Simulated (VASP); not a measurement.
Computed with PBEsol GGA with spin-orbit coupling, VASP's PBE PAW potentials (set 64) (plane waves; VASP).

VASP ran on this input.

File POSCAR:
```
CrPd3
1.0
  3.8908800000   0.0000000000   0.0000000000
  0.0000000000   3.8908800000   0.0000000000
  0.0000000000   0.0000000000   3.8908800000
Cr Pd
1 3
Direct
  0.0000000000   0.0000000000   0.0000000000
  0.0000000000   0.5000000000   0.5000000000
  0.5000000000   0.0000000000   0.5000000000
  0.5000000000   0.5000000000   0.0000000000
```

### INCAR
```
ALGO = Normal
EDIFF = 1E-6
ENCUT = 300
GGA = PS
GGA_COMPAT = .FALSE.
ISIF = 2
ISMEAR = 0
LASPH = .TRUE.
LCHARG = .FALSE.
LMAXMIX = 4
LNONCOLLINEAR = .TRUE.
LORBIT = 11
LREAL = .FALSE.
LSORBIT = .TRUE.
LWAVE = .FALSE.
NELM = 100
PREC = Accurate
SIGMA = 0.272
SYSTEM = CrPd3
```

KPOINTS:
```
Automatic mesh
0
Gamma
9 9 9
0 0 0
```

POTCAR, in this order: Cr_pv Pd (PBE.64 set). Program: vasp_ncl. The INCAR's line for the spin-polarised start is left out here; it sets 3 μB along z on Cr and zero on each Pd.

Output

### OSZICAR
```
       N       E                     dE             d eps       ncg     rms          rms(c)
DAV:   1     0.273470046876E+03    0.27347E+03   -0.15733E+04 12412   0.108E+03
DAV:   2    -0.180102954372E+02   -0.29148E+03   -0.27518E+03 11992   0.333E+02
DAV:   3    -0.317571675098E+02   -0.13747E+02   -0.13121E+02 12512   0.792E+01
DAV:   4    -0.320526302117E+02   -0.29546E+00   -0.29461E+00 12992   0.112E+01
DAV:   5    -0.320626483917E+02   -0.10018E-01   -0.10016E-01 15454   0.191E+00    0.209E+01
DAV:   6    -0.445970391789E+02   -0.12534E+02   -0.38700E+01 13076   0.613E+01    0.504E+01
DAV:   7    -0.285626525425E+02    0.16034E+02   -0.35917E+01 12662   0.915E+01    0.105E+01
DAV:   8    -0.283895694386E+02    0.17308E+00   -0.20236E+00 11370   0.122E+01    0.465E+00
DAV:   9    -0.285132459048E+02   -0.12368E+00   -0.39802E-01 13430   0.442E+00    0.288E+00
DAV:  10    -0.285413475612E+02   -0.28102E-01   -0.11068E-01 14336   0.341E+00    0.169E+00
DAV:  11    -0.285386796362E+02    0.26679E-02   -0.37648E-02 12178   0.200E+00    0.104E+00
DAV:  12    -0.285441084860E+02   -0.54288E-02   -0.98085E-03 12346   0.957E-01    0.391E-01
DAV:  13    -0.285452636439E+02   -0.11552E-02   -0.36619E-03 11854   0.471E-01    0.835E-02
DAV:  14    -0.285453755035E+02   -0.11186E-03   -0.28619E-03 11618   0.358E-01    0.465E-02
DAV:  15    -0.285452961603E+02    0.79343E-04   -0.23123E-03 11616   0.311E-01    0.259E-02
DAV:  16    -0.285452614847E+02    0.34676E-04   -0.10024E-03 11640   0.201E-01    0.121E-02
DAV:  17    -0.285452784997E+02   -0.17015E-04   -0.81158E-04 11556   0.183E-01    0.119E-02
DAV:  18    -0.285452438343E+02    0.34665E-04   -0.37642E-04 11652   0.122E-01    0.555E-03
DAV:  19    -0.285452519696E+02   -0.81352E-05   -0.21014E-04 11682   0.876E-02    0.794E-03
DAV:  20    -0.285452415806E+02    0.10389E-04   -0.12314E-04 11658   0.641E-02    0.347E-03
DAV:  21    -0.285452408424E+02    0.73819E-06   -0.58543E-05 11808   0.483E-02    0.293E-03
DAV:  22    -0.285452390277E+02    0.18147E-05   -0.21877E-05 11706   0.283E-02    0.114E-03
DAV:  23    -0.285452387935E+02    0.23417E-06   -0.46951E-06 12042   0.140E-02
   1 F= -.28545239E+02 E0= -.28445326E+02  d E =-.199826E+00  mag=     0.0000     0.0000     2.7727
```

### OUTCAR
```
------------------------ aborting loop because EDIFF is reached ----------------------------------------
  FORCE on cell =-STRESS in cart. coord.  units (eV):
  Direction    XX          YY          ZZ          XY          YZ          ZX
  --------------------------------------------------------------------------------------
  Total       -2.6944123     -2.6944123     -2.6965843      0.0000001      0.0000000      0.0000000
  in kB      -73.2877048    -73.2877048    -73.3467828      0.0000026      0.0000000      0.0000000
  external PRESSURE =     -73.3073975 kB  Pullay stress =       0.0000000 kB
  volume of cell :       58.90
      direct lattice vectors                 reciprocal lattice vectors
     3.890880000  0.000000000  0.000000000     0.257011267  0.000000000  0.000000000
     0.000000000  3.890880000  0.000000000     0.000000000  0.257011267  0.000000000
     0.000000000  0.000000000  3.890880000     0.000000000  0.000000000  0.257011267
 POSITION                                       TOTAL-FORCE (eV/Angst)
 -----------------------------------------------------------------------------------
      0.00000      0.00000      0.00000         0.000000      0.000000      0.000000
      0.00000      1.94544      1.94544         0.000000      0.000000      0.000000
      1.94544      0.00000      1.94544         0.000000      0.000000      0.000000
      1.94544      1.94544      0.00000         0.000000      0.000000      0.000000
 -----------------------------------------------------------------------------------
    total drift:                                0.000000     -0.000000     -0.000000
  FREE ENERGIE OF THE ION-ELECTRON SYSTEM (eV)
  ---------------------------------------------------
  free  energy   TOTEN  =       -28.5452387935 eV

  energy  without entropy=      -28.3454124997  energy(sigma->0) =      -28.44532565

 total charge

# of ion       s       p       d       tot
------------------------------------------
    1        0.319   6.220   3.988  10.527
    2        0.514   0.519   8.446   9.478
    3        0.514   0.519   8.446   9.478
    4        0.514   0.519   8.446   9.478
--------------------------------------------------
tot          1.860   7.777  29.326  38.962

 magnetization (x)

# of ion       s       p       d       tot
------------------------------------------
    1        0.000  -0.000  -0.000  -0.000
    2        0.000   0.000   0.000   0.000
    3        0.000   0.000   0.000   0.000
    4       -0.000   0.000   0.000  -0.000
--------------------------------------------------
tot          0.000  -0.000   0.000  -0.000

 magnetization (y)

# of ion       s       p       d       tot
------------------------------------------
    1        0.000   0.000  -0.000  -0.000
    2        0.000  -0.000  -0.000  -0.000
    3        0.000  -0.000  -0.000  -0.000
    4        0.000  -0.000   0.000   0.000
--------------------------------------------------
tot          0.000  -0.000   0.000   0.000

 magnetization (z)

# of ion       s       p       d       tot
------------------------------------------
    1        0.020   0.032   2.809   2.860
    2       -0.016  -0.001  -0.070  -0.086
    3       -0.016  -0.001  -0.070  -0.086
    4       -0.015  -0.000  -0.070  -0.086
--------------------------------------------------
tot         -0.027   0.030   2.599   2.602

 Ion:    1  E_soc:     -0.0213758

 Ion:    2  E_soc:     -0.0771801

 Ion:    3  E_soc:     -0.0771801

 Ion:    4  E_soc:     -0.0776765
```
(Selected blocks of OUTCAR.)

At this cut-off the stress carries a Pulay error, which pulls relaxed volumes low. The run has a spin-polarised start. With one Cr per cell, all Cr moments are held parallel, so antiferromagnetic orders of Cr are out of reach here.

The structure comes from a computed database's CrPd3 entry; how it stands against other phases isn't given here. The cell was not relaxed at this level. The run is one of a series of settings (GGA_COMPAT = .FALSE., ISPIN removed, LNONCOLLINEAR = .TRUE., LSORBIT = .TRUE., another spin-polarised start, program vasp_ncl against the base run), some of them coarse on purpose.
